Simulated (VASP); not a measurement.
Wanted: the native input for a VASP 6.6.1 run.

- Task: single point
- Functional: PBE
- Potentials or basis: VASP PAW PBE potentials, release 64 (Hf_pv, O, S, La, K_sv)
- Cutoff: 520 eV
- k mesh: 4 × 4 × 2
- Occupations: fermi-dirac, width 0.05 eV
- Spin: no spin polarisation
- Dipole correction: no
- Further INCAR settings: ALGO = Normal; EDIFF = 1e-07; NBANDS = 36

The structure of KLaHfS2O2 (an interface model) lies in POSCAR:

```
KLaHfS2O2
1.0
   -4.0053430000      0.0016970000     -0.0042920000
   -2.0041380000      3.4709500000      0.0011030000
   -0.0125410000     -0.0109630000    -11.7128730000
Hf O S La K
1 2 2 1 1
Direct
    0.6293018677      0.3726257158      0.9212034522
    0.1762511034      0.0865135072      0.8052682681
    0.8028456385      0.7376052984      0.9508838493
    0.8887396029      0.1217109252      0.5075004038
    0.1829347558      0.3278812233      0.0985836265
    0.2444342638      0.4658091304      0.6268362746
    0.5023374494      0.9167850103      0.3201129374
```

The cell was built by a generator and needn't be a form met in nature.

One way to write it, as run:

INCAR

```
SYSTEM = KLaHfS2O2
ALGO     = Normal         ! electronic algorithm
EDIFF    = 1E-7           ! SCF threshold, eV
ENCUT    = 520            ! plane-wave cutoff, eV
GGA      = PE             ! functional
ISIF     = 2              ! what is computed and relaxed
ISMEAR   = -1             ! smearing method
LASPH    = .TRUE.         ! aspherical terms in the spheres
LCHARG   = .TRUE.         ! write CHGCAR
LELF     = .TRUE.         ! ELF
LREAL    = .FALSE.        ! projectors in reciprocal space
LVHAR    = .TRUE.       
LWAVE    = .FALSE.        ! write WAVECAR
NBANDS   = 36             ! bands
NELM     = 100            ! most SCF steps
PREC     = Accurate       ! precision mode
SIGMA    = 0.05           ! smearing width, eV
```

KPOINTS

```
k-points
0
G
  4 4 2
  0 0 0
```

Potentials or basis: VASP PAW PBE potentials, release 64 (Hf_pv, O, S, La, K_sv).

Launch:

```bash
$ cat potpaw_PBE.64/Hf_pv/POTCAR potpaw_PBE.64/O/POTCAR potpaw_PBE.64/S/POTCAR potpaw_PBE.64/La/POTCAR potpaw_PBE.64/K_sv/POTCAR > POTCAR
$ mpirun -np 1 vasp_std > vasp.out
```

It gave:

* Pressure: -4.2 GPa
* Largest force: 3.038 eV/Å
* Band gap on the k mesh: none (metal or under the smearing width)

Caveat: the k mesh is coarse (spacing up to 0.45 Å⁻¹), so the values aren't converged.

It took 3.1 min on 1 thread of Intel(R) Xeon(R) Platinum 8488C (Sapphire Rapids), with other jobs on the host, peak memory 0.35 GiB.
